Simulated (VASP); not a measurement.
Computed with HSE06 screened hybrid, VASP's PBE PAW potentials (set 64) (plane waves; VASP 6.6.1).

Input for VASP

### KPOINTS
```
Automatic mesh
0
Gamma
1 1 1
0 0 0
```

POSCAR:
```
Hg atom
1
   12.0000000000     0.0000000000     0.0000000000
    0.0000000000    12.5000000000     0.0000000000
    0.0000000000     0.0000000000    13.0000000000
Hg
1
Direct
  0.0000000000   0.0000000000   0.0000000000
```

INCAR:
```
NELM=200   ! most electronic steps
ISMEAR=0   ! Gaussian
LORBIT=10
ALGO=All
LHFCALC=.TRUE.
HFSCREEN=0.2   ! 1/Angstrom
LREAL=.FALSE.
AEXX=0.25
SYSTEM=Hg atom
LWAVE=.FALSE.
LASPH=.TRUE.
ISYM=0
MAGMOM=0
LCHARG=.FALSE.
GGA=PE   ! PBE
PREC=Normal
ISPIN=2   ! spin-polarised
NUPDOWN=0
ENCUT=520
PRECFOCK=Fast
EDIFF=1E-6   ! SCF stop (eV)
LMAXMIX=6
SIGMA=0.01
```

POTCAR, in this order: Hg (PBE.64 set). Program: vasp_gam. Read from the step before: WAVECAR.

Output

**OSZICAR**
```
       N       E                     dE             d eps       ncg     rms           ort
SDA:   1    -0.192918081450E-01   -0.19292E-01    0.00000E+00    10   0.150E+00   0.000E+00
CGA:   2    -0.443221381988E-01   -0.25030E-01   -0.25069E-01    10   0.212E-01   0.229E-03
CGA:   3    -0.510232464003E-01   -0.67011E-02   -0.67075E-02    10   0.211E-02  -0.503E-04
CGA:   4    -0.516437597339E-01   -0.62051E-03   -0.62128E-03    10   0.335E-03  -0.929E-05
CGA:   5    -0.517348027565E-01   -0.91043E-04   -0.91260E-04    10   0.626E-04  -0.393E-05
CGA:   6    -0.517506506469E-01   -0.15848E-04   -0.15832E-04    10   0.108E-04   0.457E-06
CGA:   7    -0.517538396023E-01   -0.31890E-05   -0.32179E-05    10   0.324E-05  -0.421E-06
CGA:   8    -0.517545458392E-01   -0.70624E-06   -0.70829E-06    10   0.934E-06   0.373E-06
   1 F= -.51754546E-01 E0= -.51754546E-01  d E =-.135923E-24  mag=     0.0000
```

**OUTCAR**
```
------------------------ aborting loop because EDIFF is reached ----------------------------------------
  volume of cell :     1950.00
      direct lattice vectors                 reciprocal lattice vectors
    12.000000000  0.000000000  0.000000000     0.083333333  0.000000000  0.000000000
     0.000000000 12.500000000  0.000000000     0.000000000  0.080000000  0.000000000
     0.000000000  0.000000000 13.000000000     0.000000000  0.000000000  0.076923077
 POSITION                                       TOTAL-FORCE (eV/Angst)
 -----------------------------------------------------------------------------------
      0.00000      0.00000      0.00000         0.000000     -0.000002     -0.000001
 -----------------------------------------------------------------------------------
    total drift:                                0.000000     -0.000002     -0.000001
  FREE ENERGIE OF THE ION-ELECTRON SYSTEM (eV)
  ---------------------------------------------------
  free  energy   TOTEN  =        -0.0517545458 eV

  energy  without entropy=       -0.0517545458  energy(sigma->0) =       -0.05175455

  exchange ACFDT corr.  =        -0.00000000  see jH, gK, PRB 81, 115126

 total charge

# of ion       s       p       d       tot
------------------------------------------
    1        1.065   0.000   9.403  10.468

 magnetization (x)

# of ion       s       p       d       tot
------------------------------------------
    1        0.000  -0.000  -0.000   0.000
```
(Selected blocks of OUTCAR.)

The atom is in its closed-shell ground state, 5d10 6s2, with no moment.

The cell is a free atom in a box.
